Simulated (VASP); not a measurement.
Cost and result of VASP (PAW) for the band gap of PbS (rock salt). Gaps are without spin-orbit coupling. Each level names its cell: its own relaxed one, PBE's, or the starting one. A gap is the smallest over the k-mesh and a band path; hybrids may have named points in place of the path, and GW has the mesh alone. The cost counts the self-consistent run with its band path or extra points (for GW, with the PBE run and the diagonalisation ahead of it), each on the mesh and cut-off of its row, so the ratios hold those differences too. With PBE it took about 20 core-seconds. The timings are rough (shared machines, no repeats); factors under 2 mean little.

Unless said otherwise, spin-orbit coupling is left out, though it shifts the bands of the heavy elements here.

| level | k-mesh | cut-off (eV) | band gap (eV) | cost over PBE |
|---|---|---|---|---|
| LDA (own cell) | 9×9×9 | 520 | … | within a factor of 2 |
| PBEsol (own cell) | 9×9×9 | 520 | 0.19 | within a factor of 2 |
| PBE (own cell) | 9×9×9 | 520 | 0.49 | reference |
| r2SCAN (own cell) | 9×9×9 | 520 | 0.70 | about 3 times |
| SCAN (own cell) | 9×9×9 | 520 | … | … |

Q: What belongs in the gaps?

A: 
- LDA (own cell), band gap (eV): 0.04
- SCAN (own cell), band gap (eV): 0.62
- SCAN (own cell), cost over PBE: about 4 times

Left out are levels that failed, ran on another kind of processor or have no fit band path; at most nine are shown.

The compound is PbS in the rock salt structure.
